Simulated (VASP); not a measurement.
# Gap, carriers and strain in AgF, part 2 of 3

Wanted: where the band edges of AgF lie, how heavy the carriers are and how strain moves the gap. The cell is generated by rule, not measured, and may not be a known phase.

VASP 6.6.1, plane waves and PAW; the level of theory is named at each step.

So far. Step 3 (Bands on a dense mesh): At 1.9 GPa the cell is away from the equilibrium volume of this level: left free, it would expand.

The structure was built from a prototype and need not be the compound's stable phase.

### Step 4. Bands with spin-orbit coupling

This step: PBE, spin-orbit coupling; plane waves and PAW (Ag, F); invented cell (VASP 6.6.1).

Spin-orbit coupling can split and shift the band edges, more so for heavy elements, so the bands are solved again with spinors.

Contents of INCAR:

```
SYSTEM = AgF
PREC = Accurate
ENCUT = 520
EDIFF = 1E-06
NELM = 100
ISMEAR = 0
SIGMA = 0.02
LREAL = .FALSE.
ALGO = Normal
GGA = PE
LNONCOLLINEAR = .TRUE.
MAGMOM = 0 0 0 0 0 0
NBANDS = 30
GGA_COMPAT = .FALSE.
LASPH = .TRUE.
LSORBIT = .TRUE.
LMAXMIX = 4
LORBIT = 11
LWAVE = .FALSE.
LCHARG = .FALSE.
KPAR = 4
ISIF = 2
```

Contents of POSCAR:

```
AgF
1.0
    3.0068400000      0.0000000000      0.0000000000
    0.0000000000      3.0068400000      0.0000000000
    0.0000000000      0.0000000000      3.0068400000
Ag F
1 1
Direct
    0.0000000000      0.0000000000      0.0000000000
    0.5000000000      0.5000000000      0.5000000000
```

Contents of KPOINTS:

```
Automatic mesh
0
Gamma
10 10 10
0 0 0
```

Contents of KPOINTS_OPT:

```
Line mode
16
Line-mode
Reciprocal
  0.00000000   0.00000000   0.00000000 GAMMA
  0.00000000   0.50000000   0.00000000 X

  0.00000000   0.50000000   0.00000000 X
  0.50000000   0.50000000   0.00000000 M

  0.50000000   0.50000000   0.00000000 M
  0.00000000   0.00000000   0.00000000 GAMMA

  0.00000000   0.00000000   0.00000000 GAMMA
  0.50000000   0.50000000   0.50000000 R

  0.50000000   0.50000000   0.50000000 R
  0.00000000   0.50000000   0.00000000 X

  0.50000000   0.50000000   0.00000000 M
  0.50000000   0.50000000   0.50000000 R
```

PAW data sets: Ag and F (PBE family, release 64).

Run with:

```console
$ mpirun -np 4 vasp_ncl
```

The program printed:

```text
[... set-up lines as in an earlier step ...]
 entering main loop
       N       E                     dE             d eps       ncg     rms          rms(c)
DAV:   1     0.130261675647E+03    0.13026E+03   -0.94530E+03  3368   0.118E+03
DAV:   2    -0.139409097218E+01   -0.13166E+03   -0.12291E+03  3768   0.308E+02
DAV:   3    -0.731047950778E+01   -0.59164E+01   -0.58633E+01  3860   0.670E+01
DAV:   4    -0.734208951967E+01   -0.31610E-01   -0.31605E-01  3648   0.515E+00
DAV:   5    -0.734229085731E+01   -0.20134E-03   -0.20134E-03  3762   0.419E-01    0.622E+00
DAV:   6    -0.645336909470E+01    0.88892E+00   -0.23180E+00  3706   0.216E+01    0.485E+00
DAV:   7    -0.640107172900E+01    0.52297E-01   -0.31012E-01  3480   0.790E+00    0.262E+00
DAV:   8    -0.639033041786E+01    0.10741E-01   -0.11593E-01  3558   0.340E+00    0.667E-01
DAV:   9    -0.638614082191E+01    0.41896E-02   -0.63435E-03  4194   0.129E+00    0.166E-01
DAV:  10    -0.638615863457E+01   -0.17813E-04   -0.16686E-03  3492   0.378E-01    0.622E-02
DAV:  11    -0.638616815811E+01   -0.95235E-05   -0.10525E-05  3690   0.327E-02    0.310E-02
DAV:  12    -0.638617836197E+01   -0.10204E-04   -0.58789E-06  3460   0.259E-02    0.556E-03
DAV:  13    -0.638617822881E+01    0.13316E-06   -0.34671E-07  2108   0.725E-03
   1 F= -.63861782E+01 E0= -.63861015E+01  d E =-.153373E-03  mag=    -0.0000    -0.0000    -0.0000
 Start KPOINTS_OPT (optional k-point list driver)
k-point batch [1-56\96]
       N       E                     dE             ncg
DAV:   1     0.698647266253E+04   -0.13318E+05     3368
DAV:   2    -0.256711828992E+03   -0.72432E+04     3788
DAV:   3    -0.571923930476E+03   -0.31521E+03     3826
DAV:   4    -0.573598865913E+03   -0.16749E+01     3612
DAV:   5    -0.573610645457E+03   -0.11780E-01     3768
DAV:   6    -0.573610798960E+03   -0.15350E-03     3618
DAV:   7    -0.573610801368E+03   -0.24079E-05     3070
DAV:   8    -0.573610801526E+03   -0.15829E-06     2270
k-point batch [57-96\96]
       N       E                     dE             ncg
DAV:   1     0.689289818226E+04   -0.26548E+05     2424
DAV:   2     0.177424157403E+04   -0.51187E+04     2702
DAV:   3     0.154972610532E+04   -0.22452E+03     2670
DAV:   4     0.154853162648E+04   -0.11945E+01     2646
DAV:   5     0.154852333785E+04   -0.82886E-02     2664
DAV:   6     0.154852323164E+04   -0.10622E-03     2622
DAV:   7     0.154852323000E+04   -0.16331E-05     2070
DAV:   8     0.154852322987E+04   -0.12968E-06     1644
```

The job ended after 52 s (4 MPI ranks of AMD EPYC 7R43, shared host; peak memory 1 GiB; 3.4 min of CPU time).

From OUTCAR (step 4):

```text
The static configuration has the point symmetry O_h .

 Found     56 irreducible k-points:

   k-points           NKPTS =     56   k-points in BZ     NKDIM =     56   number of bands    NBANDS=     30

   NELECT =      18.0000    total number of electrons

 E-fermi :   3.6867

 k-point     1 :       0.0000    0.0000    0.0000
  band No.  band energies     occupation
    ...
     16       2.7175      1.00000
     17       3.0448      1.00000
     18       3.0448      1.00000
     19       3.0833      1.00000
     20       3.0833      1.00000
     21      19.8387      0.00000
     22      19.8387      0.00000
     23      20.3101      0.00000
     24      20.3101      0.00000
     25      20.3101      0.00000
    ...

 k-point     2 :       0.1000    0.0000    0.0000
  band No.  band energies     occupation
    ...
     16       2.7936      1.00000
     17       3.0884      1.00000
     18       3.0884      1.00000
     19       3.5775      1.00000
     20       3.5775      1.00000
     21      18.0977      0.00000
     22      18.0977      0.00000
     23      20.1169      0.00000
     24      20.1169      0.00000
     25      20.2593      0.00000
    ...

  Total        0.3091937      0.3091937      0.3091937      0.0000000      0.0000000     -0.0000000
  in kB       18.2225946     18.2225946     18.2225946      0.0000000      0.0000000     -0.0000000
  external PRESSURE =      18.2225946 kB  Pullay stress =       0.0000000 kB

 POSITION                                       TOTAL-FORCE (eV/Angst)
 -----------------------------------------------------------------------------------
      0.00000      0.00000      0.00000         0.000000      0.000000      0.000000
      1.50342      1.50342      1.50342         0.000000      0.000000      0.000000
 -----------------------------------------------------------------------------------
    total drift:                                0.000000     -0.000000     -0.000000

  FREE ENERGIE OF THE ION-ELECTRON SYSTEM (eV)
  ---------------------------------------------------
  free  energy   TOTEN  =        -6.3861782288 eV

  energy  without entropy=       -6.3860248555  energy(sigma->0) =       -6.38610154

 Spin-Orbit-Coupling matrix elements
 Ion:    1  E_soc:     -0.0405338
 Ion:    2  E_soc:     -0.0006577

 total charge
# of ion       s       p       d       tot
------------------------------------------
    1        0.172   0.126   9.374   9.671
    2        1.747   4.262   0.000   6.009
--------------------------------------------------
tot          1.918   4.388   9.374  15.680

 magnetization (x)
# of ion       s       p       d       tot
------------------------------------------
    1       -0.000   0.000   0.000  -0.000
    2        0.000   0.000   0.000   0.000
--------------------------------------------------
tot         -0.000   0.000   0.000  -0.000

 magnetization (y)
# of ion       s       p       d       tot
------------------------------------------
    1       -0.000   0.000   0.000  -0.000
    2        0.000   0.000   0.000   0.000
--------------------------------------------------
tot         -0.000   0.000   0.000  -0.000

 magnetization (z)
# of ion       s       p       d       tot
------------------------------------------
    1        0.000   0.000  -0.000   0.000
    2        0.000  -0.000   0.000  -0.000
--------------------------------------------------
tot          0.000  -0.000  -0.000   0.000

[... 7 parts as in an earlier step ...]

[... 5 further parts left out ...]
```

LASPH is switched on together with spin-orbit coupling, so the change from the scalar run holds both.

This step gave:

| Property | Result |
| --- | --- |
| SCF cycles | 13 |
| bands | 30 |
| irreducible k-points | 56 |
| free energy (TOTEN) | -6.386 eV |
| energy at zero smearing | -6.386 eV |
| Fermi energy | 3.687 eV |
| pressure | 1.822 GPa |

The spin moment in the PAW sphere vanishes on all atoms.

On-site spin-orbit energy by atom:

| atom | on-site spin-orbit energy (eV) |
| --- | --- |
| Ag1 | -0.0405 |
| F2 | -0.0007 |

The electronic bands at the labelled points (eV, zero at the Fermi level; # counts the bands kept):

| point | #11 | #12 | #13 | #14 | #15 | #16 | #17 | #18 |
| --- | --- | --- | --- | --- | --- | --- | --- | --- |
| Γ | -0.97 | -0.97 | -0.97 | -0.97 | -0.64 | -0.64 | -0.60 | -0.60 |
| 0.53 of the way | -0.86 | -0.86 | -0.59 | -0.59 | -0.38 | -0.38 | 1.68 | 1.68 |
| X | -0.82 | -0.82 | -0.31 | -0.31 | -0.19 | -0.19 | 5.19 | 5.19 |
| 0.53 of the way | -1.11 | -1.11 | -0.80 | -0.80 | -0.58 | -0.58 | 5.64 | 5.64 |
| M | -1.44 | -1.44 | -1.27 | -1.27 | -0.34 | -0.34 | 6.51 | 6.51 |
| 0.53 of the way | -1.15 | -1.15 | -1.03 | -1.03 | -0.46 | -0.46 | 2.74 | 2.74 |
| Γ | -0.97 | -0.97 | -0.97 | -0.97 | -0.64 | -0.64 | -0.60 | -0.60 |
| 0.47 of the way | -1.27 | -1.27 | -0.68 | -0.68 | -0.42 | -0.42 | 3.50 | 3.50 |
| R | 0.01 | 0.01 | 0.01 | 0.01 | 0.05 | 0.05 | 7.87 | 7.87 |
| 0.53 of the way | -1.13 | -1.13 | -0.60 | -0.60 | -0.14 | -0.14 | 5.74 | 5.74 |
| X | -0.82 | -0.82 | -0.31 | -0.31 | -0.19 | -0.19 | 5.19 | 5.19 |
| jump to M | -1.44 | -1.44 | -1.27 | -1.27 | -0.34 | -0.34 | 6.51 | 6.51 |
| 0.53 of the way | -0.63 | -0.63 | -0.45 | -0.45 | -0.23 | -0.23 | 7.06 | 7.06 |
| R | 0.01 | 0.01 | 0.01 | 0.01 | 0.05 | 0.05 | 7.87 | 7.87 |

Of the projections kept (Ag, F), the largest for each band there; the rest of the weight can lie on other orbitals:

| point | #11 | #12 | #13 | #14 | #15 | #16 | #17 | #18 |
| --- | --- | --- | --- | --- | --- | --- | --- | --- |
| Γ | Ag 1.00 | Ag 1.00 | Ag 1.00 | Ag 1.00 | Ag 1.00 | Ag 1.00 | Ag 0.86 | Ag 0.86 |
| X | Ag 0.98 | Ag 0.98 | Ag 0.71 | Ag 0.71 | Ag 0.70 | Ag 0.70 | Ag 0.85 | Ag 0.85 |
| M | Ag 1.00 | Ag 1.00 | Ag 1.00 | Ag 1.00 | Ag 1.00 | Ag 1.00 | Ag 1.00 | Ag 1.00 |
| Γ | Ag 1.00 | Ag 1.00 | Ag 1.00 | Ag 1.00 | Ag 1.00 | Ag 1.00 | Ag 0.86 | Ag 0.86 |
| R | Ag 0.76 | Ag 0.76 | Ag 0.76 | Ag 0.76 | Ag 0.65 | Ag 0.65 | Ag 1.00 | Ag 1.00 |
| X | Ag 0.98 | Ag 0.98 | Ag 0.71 | Ag 0.71 | Ag 0.70 | Ag 0.70 | Ag 0.85 | Ag 0.85 |

### Step 5. Orbitals for bands with HSE06

This step: PBE; plane waves and PAW (Ag, F); invented cell (VASP 6.6.1).

The hybrid starts from PBE orbitals, which saves many expensive cycles.

Contents of INCAR:

```
SYSTEM = AgF
PREC = Accurate
ENCUT = 520
EDIFF = 1E-05
NELM = 100
ISMEAR = 0
SIGMA = 0.02
LREAL = .FALSE.
ALGO = Normal
GGA = PE
NBANDS = 15
LORBIT = 11
LWAVE = .TRUE.
LCHARG = .FALSE.
KPAR = 4
```

POSCAR is that of step 4.

Contents of KPOINTS:

```
Automatic mesh
0
Gamma
6 6 6
0 0 0
```

Run with:

```console
$ mpirun -np 4 vasp_std
```

The program printed:

```text
[... set-up lines as in an earlier step ...]
 entering main loop
       N       E                     dE             d eps       ncg     rms          rms(c)
DAV:   1     0.988813811534E+02    0.98881E+02   -0.98270E+03   616   0.117E+03
DAV:   2    -0.482161843227E+01   -0.10370E+03   -0.96641E+02   691   0.270E+02
DAV:   3    -0.731243077339E+01   -0.24908E+01   -0.24863E+01   691   0.440E+01
DAV:   4    -0.732096264713E+01   -0.85319E-02   -0.85317E-02   719   0.274E+00
DAV:   5    -0.732101809361E+01   -0.55446E-04   -0.55447E-04   705   0.226E-01    0.613E+00
DAV:   6    -0.645294312132E+01    0.86807E+00   -0.26009E+00   635   0.211E+01    0.487E+00
DAV:   7    -0.638200552099E+01    0.70938E-01   -0.21981E-01   614   0.720E+00    0.258E+00
DAV:   8    -0.636900239845E+01    0.13003E-01   -0.94073E-02   628   0.317E+00    0.720E-01
DAV:   9    -0.636644319666E+01    0.25592E-02   -0.66938E-03   684   0.114E+00    0.638E-02
DAV:  10    -0.636652259551E+01   -0.79399E-04   -0.26212E-04   642   0.158E-01    0.191E-02
DAV:  11    -0.636652894432E+01   -0.63488E-05   -0.29683E-06   440   0.179E-02
   1 F= -.63665289E+01 E0= -.63664575E+01  d E =-.142858E-03
 writing wavefunctions
```

Run time: 3.4 s. Hardware: 4 MPI ranks; peak memory 0.41 GiB.

From OUTCAR (step 5):

```text
   k-points           NKPTS =     20   k-points in BZ     NKDIM =     20   number of bands    NBANDS=     15

   NELECT =      18.0000    total number of electrons

 E-fermi :   3.6130

 k-point     1 :       0.0000    0.0000    0.0000
  band No.  band energies     occupation
    ...
      6       1.1414      2.00000
      7       2.8212      2.00000
      8       2.8212      2.00000
      9       2.8212      2.00000
     10       3.0870      2.00000
     11      20.2991      0.00000
     12      20.2991      0.00000
     13      20.2991      0.00000
     14      20.3132      0.00000
     15      20.3132      0.00000

  Total        0.3373219      0.3373219      0.3373219      0.0000000     -0.0000000      0.0000000
  in kB       19.8803591     19.8803591     19.8803591      0.0000000     -0.0000000      0.0000000
  external PRESSURE =      19.8803591 kB  Pullay stress =       0.0000000 kB

  FREE ENERGIE OF THE ION-ELECTRON SYSTEM (eV)
  ---------------------------------------------------
  free  energy   TOTEN  =        -6.3665289443 eV

  energy  without entropy=       -6.3663860868  energy(sigma->0) =       -6.36645752

[... 7 parts as in an earlier step ...]

[... 10 further parts left out ...]
```

The k-mesh is coarse for a metal.

This step gave:

```yaml
scf_cycles: 11
bands: 15
irreducible_k_points: 20
free_energy_toten: -6.367 eV
energy_at_zero_smearing: -6.366 eV
fermi_energy: 3.613 eV
pressure: 1.988 GPa
```

The run ends at a pressure of 1.99 GPa.

[end of part 2 of 3]

[Lines on the potential files, build, host, timing and source positions are cut from VASP's logs without a mark.]

[Logs are printed without paths, hosts, clocks, repeated set-up lines and the standing remarks that a program may print on its own settings, such as how far it seeks lower states.]

[Hosts, paths, dates, database ids (printed as entryN), source tags and the programs' standing remarks are cut or masked in the printed files.]

[In band tables of VASP the shares of atoms and orbitals are scaled to a sum of 1 inside the atoms' spheres.]
